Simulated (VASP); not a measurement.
OSZICAR of a VASP run on ZrN (rock salt):

OSZICAR:
```
       N       E                     dE             d eps       ncg     rms          rms(c)
DAV:   1     0.118373819641E+03    0.11837E+03   -0.88156E+03  2880   0.126E+03
DAV:   2    -0.184676740886E+02   -0.13684E+03   -0.13072E+03  3400   0.351E+02
DAV:   3    -0.245342639140E+02   -0.60666E+01   -0.59470E+01  3936   0.704E+01
DAV:   4    -0.247565724616E+02   -0.22231E+00   -0.22219E+00  3884   0.130E+01
DAV:   5    -0.247610337090E+02   -0.44612E-02   -0.44608E-02  3968   0.163E+00    0.237E+01
RMM:   6    -0.215242394455E+02    0.32368E+01   -0.12106E+01  2955   0.220E+01    0.110E+01
RMM:   7    -0.215486766963E+02   -0.24437E-01   -0.14797E+00  3349   0.907E+00    0.631E+00
RMM:   8    -0.215415800659E+02    0.70966E-02   -0.32535E-01  3426   0.386E+00    0.649E-01
RMM:   9    -0.215501993779E+02   -0.86193E-02   -0.17704E-01  3858   0.214E+00    0.528E-01
RMM:  10    -0.215509654502E+02   -0.76607E-03   -0.42297E-02  3544   0.141E+00    0.225E-01
RMM:  11    -0.215532513078E+02   -0.22859E-02   -0.22752E-02  4146   0.767E-01    0.137E-01
RMM:  12    -0.215537418583E+02   -0.49055E-03   -0.59464E-03  4190   0.385E-01    0.109E-01
RMM:  13    -0.215540673022E+02   -0.32544E-03   -0.30630E-03  3925   0.217E-01    0.140E-01
RMM:  14    -0.215542590778E+02   -0.19178E-03   -0.11052E-03  4024   0.204E-01    0.241E-01
RMM:  15    -0.215539713670E+02    0.28771E-03   -0.82153E-04  3412   0.305E-01    0.426E-02
RMM:  16    -0.215539825824E+02   -0.11215E-04   -0.44020E-04  3577   0.192E-01    0.449E-02
RMM:  17    -0.215539899195E+02   -0.73371E-05   -0.96524E-05  2865   0.591E-02
   1 F= -.21553990E+02 E0= -.21554023E+02  d E =-.215540E+02
```

Task: Which electronic solver shows in the log?

Result: It is blocked Davidson (ALGO = Normal, or the opening steps of other solvers) and then RMM-DIIS (ALGO = Fast or VeryFast). The INCAR had ALGO = Fast.

Task: Can the final energy be trusted as converged?

Result: Self-consistency was reached. It stopped with EDIFF = 1E-5, NELM = 100, NSW = 20 and EDIFFG = -0.03 after 1 ionic step (PBEsol GGA, plane waves, VASP's PBE PAW potentials (set 64)).

The compound is ZrN in the rock salt structure. It was relaxed first. The electron count is odd and the run is not spin-polarised, which forces a metal.
